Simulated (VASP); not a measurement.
**ZrGe$_{2}$ (relaxed from the Al2Cu structure, space group I4/mcm): computed properties**

Level of theory: PBEsol GGA, VASP's PBE PAW potentials (set 64) (plane waves; VASP).

- space group: I4/mcm (140)
- cell: a = b = 5.481 Å, c = 7.755 Å, α = β = γ = 90.00°
- volume per atom: 19.41 Å³/atom
- band gap (over mesh and band path): none (metal, semimetal or under 0.01 eV)
- density: 6.74 g/cm³

```xyz
6
Lattice="-2.7405 2.7405 3.8775 2.7405 -2.7405 3.8775 2.7405 2.7405 -3.8775" Properties=species:S:1:pos:R:3 pbc="T T T"
Ge     3.7478     1.0072     0.0000
Ge     1.0072     1.7333     0.0000
Ge     1.7333     1.0072     3.8775
Ge    -1.0072     1.7333     3.8775
Zr     0.0000     0.0000     5.8162
Zr     0.0000     0.0000     1.9387
```

The structure was generated: ZrGe2 was put into the Al2Cu type (I4/mcm), which need not be its known phase. It was relaxed first, which changed the volume by -32 %. Symmetry was kept, so distortions that lower it aren't found.
